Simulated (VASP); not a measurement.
# Pb2SeO (alpha-NaFeO2 type (invented)) (R-3m) in VASP: a series of runs

Runs on Pb2SeO (alpha-NaFeO2 type (invented)). Level: LDA. Tasks: single point, relaxation of cell and atoms.

All numbers are computed with VASP 6.6.1; they aren't measurements. Logs are shortened: lines on timing, memory, paths and dates and some standing lists are left out, and cuts for length are marked.

### 1 The cell of the first run

The structure is trigonal, space group R-3m (No. 166). Conventional cell: a = 3.927 Å, b = 3.927 Å, c = 19.329 Å, α = 90.00°, β = 90.00°, γ = 120.00°. Within 3.5 Å of O (site symmetry -3m) lie 6 Pb at 2.62 Å. Se (site symmetry -3m) has 6 Pb at 2.97 Å and 6 Se at 3.93 Å and 6 O at 3.94 Å within 4.0 Å. Within 3.5 Å of Pb (site symmetry 3m) lie 3 O at 2.62 Å and 3 Se at 2.97 Å and 3 Pb at 3.46 Å.

### 2 Single point, LDA

Contents of INCAR:

```
SYSTEM = Pb2SeO
PREC     = Accurate       ! precision mode
ENCUT    = 520            ! plane-wave cutoff, eV
EDIFF    = 1E-6           ! SCF threshold, eV
ISMEAR   = 0              ! smearing method
SIGMA    = 0.1            ! smearing width, eV
LREAL    = .False.        ! projectors in reciprocal space
LASPH    = .True.         ! aspherical terms in the spheres
NELM     = 80             ! most SCF steps
ALGO     = Normal         ! electronic algorithm
ISIF     = 2              ! what is computed and relaxed
LWAVE    = .False.        ! write WAVECAR
LCHARG   = .True.         ! write CHGCAR
LELF     = .True.         ! ELF
LVHAR    = .True.       
NBANDS   = 28             ! bands
```

Contents of KPOINTS:

```
Automatic mesh
0
Gamma
  6 6 6
  0 0 0
```

Contents of POSCAR:

```
Pb2SeO
1.0
    1.9637053601      1.1337458183      6.4428535880
   -1.9637053601      1.1337458183      6.4428535880
    0.0000000000     -2.2674916365      6.4428535880
O Se Pb
1 1 2
Direct
    1.0000000000      0.0000000000      0.0000000000
    0.5000000000      0.5000000000      0.5000000000
    0.2656338825      0.2656338825      0.2656338825
    0.7343661175      0.7343661175      0.7343661175
```

Potentials or basis: VASP PAW LDA potentials, release 64 (O, Se, Pb_d).

Command:

```bash
> cat potpaw_LDA.64/O/POTCAR potpaw_LDA.64/Se/POTCAR potpaw_LDA.64/Pb_d/POTCAR > POTCAR
> mpirun -np 1 vasp_std > vasp.out
```

OUTCAR:

```text
SYSTEM = Pb2SeO
   PREC = Accurate
   ENCUT = 520
   EDIFF = 1E-6
   ISMEAR = 0
   LREAL = .False.
   LASPH = .True.
   NELM = 80
   ISIF = 2

 ion  position               nearest neighbor table
   1  0.000  0.000  0.000-   4 2.62   3 2.62   4 2.62   4 2.62   3 2.62   3 2.62
   2  0.500  0.500  0.500-   3 2.97   4 2.97   3 2.97   3 2.97   4 2.97   4 2.97
   3  0.266  0.266  0.266-   1 2.62   1 2.62   1 2.62   2 2.97   2 2.97   2 2.97   4 3.46   4 3.46
                             4 3.46
   4  0.734  0.734  0.734-   1 2.62   1 2.62   1 2.62   2 2.97   2 2.97   2 2.97   3 3.46   3 3.46
                             3 3.46

  LATTYP: Found a trigonal (rhomboedric) cell.
 ALAT       =     6.8302182014
 COS(alpha) =     0.8346845321

  Lattice vectors:

 A1 = (   1.9637053601,   1.1337458183,   6.4428535880)
 A2 = (  -1.9637053601,   1.1337458183,   6.4428535880)
 A3 = (   0.0000000000,  -2.2674916365,   6.4428535880)

Analysis of symmetry for initial positions (statically):
=====================================================================
 Subroutine PRICEL returns:
 Original cell was already a primitive cell.

 Routine SETGRP: Setting up the symmetry group for a
 trigonal (rhombohedral) supercell.

 Subroutine GETGRP returns: Found 12 space group operations
 (whereof 12 operations were pure point group operations)
 out of a pool of 12 trial point group operations.

The static configuration has the point symmetry D_3d.

Analysis of symmetry for dynamics (positions and initial velocities):
=====================================================================
 Subroutine PRICEL returns:
 Original cell was already a primitive cell.

 Routine SETGRP: Setting up the symmetry group for a
 trigonal (rhombohedral) supercell.

 Subroutine GETGRP returns: Found 12 space group operations
 (whereof 12 operations were pure point group operations)
 out of a pool of 12 trial point group operations.

The dynamic configuration has the point symmetry D_3d.

 Subroutine INISYM returns: Found 12 space group operations
 (whereof 12 operations are pure point group operations),
 and found     1 'primitive' translations

----------------------------------------------------------------------------------------

                                     Primitive cell

  volume of cell :      86.0640

  direct lattice vectors                    reciprocal lattice vectors
     1.963705360  1.133745818  6.442853588     0.254620683  0.147005320  0.051736910
    -1.963705360  1.133745818  6.442853588    -0.254620683  0.147005320  0.051736910
     0.000000000 -2.267491636  6.442853588     0.000000000 -0.294010640  0.051736910

  length of vectors
     6.830218201  6.830218201  6.830218201     0.298527995  0.298527995  0.298527995

  position of ions in fractional coordinates (direct lattice)
     0.000000000  0.000000000  0.000000000
     0.500000000  0.500000000  0.500000000
     0.265633882  0.265633882  0.265633882
     0.734366118  0.734366118  0.734366118

  ion indices of the primitive-cell ions
   primitive index   ion index
                 1           1
                 2           2
                 3           3
                 4           4

----------------------------------------------------------------------------------------

 KPOINTS: Automatic mesh

Automatic generation of k-mesh.
 Grid dimensions read from file:
 generate k-points for:    6    6    6

 Generating k-lattice:

  Cartesian coordinates                     Fractional coordinates (reciprocal lattice)
     0.042436781  0.024500887  0.008622818     0.166666667  0.000000000 -0.000000000
    -0.042436781  0.024500887  0.008622818     0.000000000  0.166666667 -0.000000000
     0.000000000 -0.049001773  0.008622818    -0.000000000 -0.000000000  0.166666667

  Length of vectors
     0.049754666  0.049754666  0.049754666

  Shift w.r.t. Gamma in fractional coordinates (k-lattice)
     0.000000000  0.000000000  0.000000000

 Subroutine IBZKPT returns following result:
 ===========================================

 Found     32 irreducible k-points:

 Following reciprocal coordinates:
            Coordinates               Weight
  0.000000  0.000000  0.000000      1.000000
  0.166667 -0.000000  0.000000      6.000000
  0.333333  0.000000  0.000000      6.000000
  0.500000  0.000000  0.000000      3.000000
  0.166667  0.166667  0.000000      6.000000
  0.333333  0.166667  0.000000     12.000000
[... 16 lines left out ...]
  0.500000  0.500000  0.166667      6.000000
 -0.333333  0.500000  0.166667     12.000000
 [... further k-points ...]
   k-points           NKPTS =     32   k-points in BZ     NKDIM =     32   number of bands    NBANDS=     28
   number of dos      NEDOS =    301   number of ions     NIONS =      4
   total plane-waves  NPLWV = 157464
   dimension x,y,z NGX =    54 NGY =   54 NGZ =   54
   dimension x,y,z NGXF=   108 NGYF=  108 NGZF=  108
   ions per type =               1   1   2
   NGX,Y,Z   is equivalent  to a cutoff of  13.14, 13.14, 13.14 a.u.
   NGXF,Y,Z  is equivalent  to a cutoff of  26.29, 26.29, 26.29 a.u.
 SYSTEM =  Pb2SeO
   PREC   = accura    normal or accurate (medium, high low for compatibility)
   ISTART =      0    job   : 0-new  1-cont  2-samecut
   ICHARG =      2    charge: 1-file 2-atom 10-const
   ISPIN  =      1    spin polarized calculation?
   LNONCOLLINEAR =      F non collinear calculations
   LSORBIT =      F    spin-orbit coupling
   LASPH  =      T    aspherical Exc in radial PAW
   ENCUT  =  520.0 eV  38.22 Ry    6.18 a.u.  12.70 12.70 12.70*2*pi/ulx,y,z
   NELM   =     80;   NELMIN=  2; NELMDL= -5     # of ELM steps
   EDIFF  = 0.1E-05   stopping-criterion for ELM
   LREAL  =      F    real-space projection
   EDIFFG = 0.1E-04   stopping-criterion for IOM
   NSW    =      0    number of steps for IOM
   IBRION =     -1    ionic relax: 0-MD 1-quasi-New 2-CG
   NFREE  =      0    steps in history (QN), initial steepest desc. (CG)
   ISIF   =      2    stress and relaxation
   ISYM   =      2    0-nonsym 1-usesym 2-fastsym
   POTIM  = 0.5000    time-step for ionic-motion
   TEBEG  =    0.0;   TEEND  =   0.0 temperature during run
   PSTRESS=    0.0 pullay stress
   NELECT =      40.0000    total number of electrons
   NUPDOWN=      -1.0000    fix difference up-down
   EMIN   =  10.00;   EMAX   =-10.00  energy-range for DOS
   EFERMI =   0.00;   METHOD = LEGACY
   ISMEAR =     0;   SIGMA  =   0.10  broadening in eV -4-tet -1-fermi 0-gaus
   EFERMI_NEDOS =   21; number of points for ismear=-14 and -15
   IALGO  =     38    algorithm
   IMIX   =      4    mixing-type and parameters
     AMIX     =   0.40;   BMIX     =  1.00
     AMIX_MAG =   1.60;   BMIX_MAG =  1.00
  volume/ion in A,a.u.               =      21.52       145.20
  Fermi-wavevector in a.u.,A,eV,Ry     =   1.268102  2.396366 21.879306  1.608084
  Thomas-Fermi vector in A             =   2.401215
   LORBIT       =      0    0 simple, 1 ext, 2 COOP (PROOUT), +10 PAW based schemes
   GGA     = CA    functional components
   LHFCALC =     F    Hartree Fock is set to
   AEXX    =    0.0000 exact exchange contribution
   IVDW    =     0    specifies the selected vdW correction
   LEPSILON=     F    determine dielectric tensor
   LRPA    =     F    only Hartree local field effects (RPA)
 non-spin polarized calculation
 Gauss-broadening in eV      SIGMA  =   0.10
  energy-cutoff  :      520.00
  volume of cell :       86.06
 maximum number of plane-waves:      2352
 NGX is ok and might be reduce to    54
   NGX = 25   NGY = 25   NGZ = 25

 number of electron      40.0000005 magnetization

 Free energy of the ion-electron system (eV)
  ---------------------------------------------------
  ext. energy  EPLUGINS =         0.00000000
  ---------------------------------------------------
  free energy    TOTEN  =       -21.04625909 eV

  energy without entropy =      -21.04554463  energy(sigma->0) =      -21.04590186

 E-fermi :   6.3227     XC(G=0): -10.7210

 val. band max:        6.0317523962   @ k =   0.5000   0.5000   0.0000
 cond. band min:       6.3531955613   @ k =   0.5000   0.5000   0.0000
 fundamental gap:      0.3214431651
 Fermi energy:         6.3227442934

 k-point     1 :       0.0000    0.0000    0.0000
  band No.  band energies     occupation
      1     -11.0650      2.00000
      2     -10.4294      2.00000
      3     -10.4294      2.00000
      4     -10.4195      2.00000
      5     -10.4187      2.00000
      6     -10.4187      2.00000
[... 20 lines left out ...]
     27      13.6686      0.00000
     28      14.4333      0.00000

 k-point     2 :       0.1667   -0.0000    0.0000
  band No.  band energies     occupation
      1     -11.1626      2.00000
      2     -10.4454      2.00000
      3     -10.4279      2.00000
      4     -10.3898      2.00000
      5     -10.3860      2.00000
      6     -10.3560      2.00000
[... 20 lines left out ...]
     27      13.3270      0.00000
     28      14.6625      0.00000

 k-point     3 :       0.3333    0.0000    0.0000
  band No.  band energies     occupation
      1     -11.3127      2.00000
      2     -10.4572      2.00000
      3     -10.4318      2.00000
      4     -10.3954      2.00000
      5     -10.3702      2.00000
      6     -10.3334      2.00000
[... 20 lines left out ...]
     27      12.9595      0.00000
     28      14.9567      0.00000

 k-point     4 :       0.5000    0.0000    0.0000
  band No.  band energies     occupation
      1     -11.3732      2.00000
      2     -10.4552      2.00000
      3     -10.4390      2.00000
      4     -10.4363      2.00000
      5     -10.3815      2.00000
      6     -10.3073      2.00000
[... 578 lines left out ...]
     27      13.6134      0.00000
     28      15.6680      0.00000

 k-point    23 :       0.5000    0.5000    0.1667
  band No.  band energies     occupation
      1     -11.3235      2.00000
      2     -10.4734      2.00000
      3     -10.4458      2.00000
      4     -10.3882      2.00000
      5     -10.3665      2.00000
      6     -10.3214      2.00000
[... 20 lines left out ...]
     27      12.5161      0.00000
     28      15.1796      0.00000

 k-point    24 :      -0.3333    0.5000    0.1667
  band No.  band energies     occupation
      1     -11.3733      2.00000
      2     -10.4889      2.00000
      3     -10.4450      2.00000
      4     -10.3966      2.00000
      5     -10.3782      2.00000
      6     -10.3309      2.00000
[... 20 lines left out ...]
     27      12.6842      0.00000
     28      15.0254      0.00000

 [... further k-points ...]

------------------------ aborting loop because EDIFF is reached ----------------------------------------

  FORCE on cell =-STRESS in cart. coord.  units (eV):
  Direction    XX          YY          ZZ          XY          YZ          ZX
  --------------------------------------------------------------------------------------
  -------------------------------------------------------------------------------------
  Total        0.0529222      0.0529222      0.0337576      0.0000000      0.0000000      0.0000000
  in kB        0.9852055      0.9852055      0.6284352      0.0000000      0.0000000      0.0000000
  external PRESSURE =       0.8662820 kB  Pullay stress =       0.0000000 kB

 VOLUME and BASIS-vectors are now :
 -----------------------------------------------------------------------------
  energy-cutoff  :      520.00
  volume of cell :       86.06
      direct lattice vectors                 reciprocal lattice vectors
     1.963705360  1.133745818  6.442853588     0.254620683  0.147005320  0.051736910
    -1.963705360  1.133745818  6.442853588    -0.254620683  0.147005320  0.051736910
     0.000000000 -2.267491636  6.442853588     0.000000000 -0.294010640  0.051736910

 POSITION                                       TOTAL-FORCE (eV/Angst)
 -----------------------------------------------------------------------------------
      0.00000      0.00000      0.00000         0.000000      0.000000     -0.000000
      0.00000      0.00000      9.66428        -0.000000      0.000000     -0.000000
      0.00000      0.00000      5.13432         0.000000      0.000000      0.017156
      0.00000      0.00000     14.19424         0.000000     -0.000000     -0.017156
 -----------------------------------------------------------------------------------
    total drift:                               -0.000000     -0.000000      0.000000

  FREE ENERGIE OF THE ION-ELECTRON SYSTEM (eV)
  ---------------------------------------------------
  free  energy   TOTEN  =       -21.0462590917 eV

  energy  without entropy=      -21.0455446311  energy(sigma->0) =      -21.04590186
```

It took 8.3 min on 1 thread of Intel Xeon Platinum 8259CL at 2.50GHz (Skylake/Cascade Lake), shared host; peak memory 0.31 GiB.

Results:

* Free energy: -21.0463 eV
* Pressure: 0.1 GPa
* Largest force: 0.017 eV/Å
* Band gap on the k mesh: zero (bands 20 and 21 overlap by 0.39 eV)

Forces on the atoms (eV/Å):
```
O    0.000  0.000  0.000
Se   0.000  0.000  0.000
Pb   0.000  0.000  0.017
Pb   0.000  0.000 -0.017
```

Levels at points of the mesh, in eV from the Fermi level:
| k point | band 16 | band 17 | band 18 | band 19 | band 20 | band 21 | band 22 | band 23 | band 24 | band 25 |
| --- | --- | --- | --- | --- | --- | --- | --- | --- | --- | --- |
| (0.00, 0.00, 0.00) | -2.86 | -2.36 | -1.04 | -1.04 | 0.42 | 0.50 | 2.85 | 2.85 | 6.43 | 6.43 |
| (0.50, 0.00, 0.00) | -3.97 | -3.53 | -2.36 | -2.12 | -2.07 | 2.08 | 2.86 | 3.04 | 3.66 | 5.52 |
| (0.50, 0.50, 0.00) | -3.80 | -3.57 | -1.98 | -1.60 | -0.29 | 0.03 | 2.97 | 3.14 | 4.42 | 4.45 |
| (0.50, 0.50, 0.50) | -2.86 | -2.11 | -1.24 | -1.14 | -1.14 | 3.17 | 3.46 | 4.00 | 4.00 | 4.56 |

Caveat: semilocal functionals underestimate gaps, so a narrow gap can read as zero; spin-orbit coupling is left out, which moves the levels of the heavy elements.

### 3 Relaxation of cell and atoms, LDA

This run uses another cell than the first one, of 23.89 Å³/atom.

Contents of INCAR:

```
SYSTEM = Pb2SeO
  PREC = Accurate
  ENCUT = 600
  EDIFF = 1E-7
  ISMEAR = 0
  SIGMA = 0.1
  LREAL = .False.
  LASPH = .True.
  NELM = 80
  ALGO = Normal
  ISIF = 3
  LWAVE = .False.
  LCHARG = .False.
  GGA = CA
  IBRION = 2
  NSW = 100
  EDIFFG = -0.05
```

Contents of KPOINTS:

```
regular mesh
0
Gamma
  6 6 6
  0 0 0
```

Contents of POSCAR:

```
Pb2SeO
1.0
    2.0364680000      1.1757550000      6.6510750000
   -2.0364680000      1.1757550000      6.6510750000
    0.0000000000     -2.3515100000      6.6510750000
O Se Pb
1 1 2
Direct
    1.0000000000      0.0000000000      0.0000000000
    0.5000000000      0.5000000000      0.5000000000
    0.2500000000      0.2500000000      0.2500000000
    0.7500000000      0.7500000000      0.7500000000
```

Potentials or basis: VASP PAW LDA potentials, release 64 (O, Se, Pb_d).

Command:

```bash
> cat potpaw_LDA.64/O/POTCAR potpaw_LDA.64/Se/POTCAR potpaw_LDA.64/Pb_d/POTCAR > POTCAR
> mpirun -np 1 vasp_std > vasp.out
```

It took 35 min on 1 thread of Intel Xeon Platinum 8259CL at 2.50GHz (Skylake/Cascade Lake), shared host; peak memory 0.41 GiB.

Results (log left out):

```yaml
Free_energy: -21.0525 eV
Relaxed_volume: 21.54 Å³/atom
Relaxed_cell: a = 6.808 Å, b = 6.808 Å, c = 6.808 Å, α = 33.62°, β = 33.62°, γ = 33.62°
Space_group_after_relaxing_to_0.1_Å: R-3m (No. 166)
Energy_gained_by_relaxing: 247.2 meV/atom
Ionic_steps: 7
Pressure_after_relaxing: 0.0 GPa
Largest_force_after_relaxing: 0.005 eV/Å
Band_gap_on_the_k_mesh: zero (bands 20 and 21 overlap by 0.37 eV)
```

Forces on the atoms (eV/Å):
```
O    0.000  0.000  0.000
Se   0.000  0.000  0.000
Pb   0.000  0.000 -0.005
Pb   0.000  0.000  0.005
```

Stress tensor (GPa, compression positive):
```
-0.12  0.00  0.00
 0.00 -0.12  0.00
 0.00  0.00  0.13
```

The path:
```
step  energy change (eV)  largest force (eV/Å)  pressure (GPa)  volume (Å³)
   1              0.0000                2.5520           -2.99        95.55
   2             -0.6200                1.8302           -1.07        89.52
   3             -0.8954                0.0543            5.92        80.79
   4             -0.9251                0.6452            3.40        83.08
   5             -0.9265                0.5352            3.86        82.62
   6             -0.9630                0.3037           -2.17        88.62
   7             -0.9888                0.0050           -0.03        86.17
```

Final structure:
```
O Se Pb
1.0
     1.96881    1.13669    6.41713
    -1.96881    1.13669    6.41713
     0.00000   -2.27338    6.41713
O Se Pb
1 1 2
Cartesian
  0.0000 0.0000 0.0000
  0.0000 0.0000 9.6257
  0.0000 0.0000 5.1174
  0.0000 0.0000 14.1340
```

Levels at points of the mesh, in eV from the Fermi level:
| k point | band 17 | band 18 | band 19 | band 20 | band 21 | band 22 | band 23 | band 24 |
| --- | --- | --- | --- | --- | --- | --- | --- | --- |
| (0.00, 0.00, 0.00) | -2.33 | -1.06 | -1.06 | 0.40 | 0.47 | 2.80 | 2.80 | 6.43 |
| (0.50, 0.00, 0.00) | -3.54 | -2.36 | -2.13 | -2.05 | 2.09 | 2.87 | 3.04 | 3.65 |
| (0.50, 0.50, 0.00) | -3.54 | -1.96 | -1.61 | -0.28 | 0.03 | 3.01 | 3.14 | 4.44 |
| (0.50, 0.50, 0.50) | -2.09 | -1.24 | -1.16 | -1.16 | 3.14 | 3.46 | 3.95 | 3.95 |

Caveat: semilocal functionals underestimate gaps, so a narrow gap can read as zero; spin-orbit coupling is left out, which moves the levels of the heavy elements.
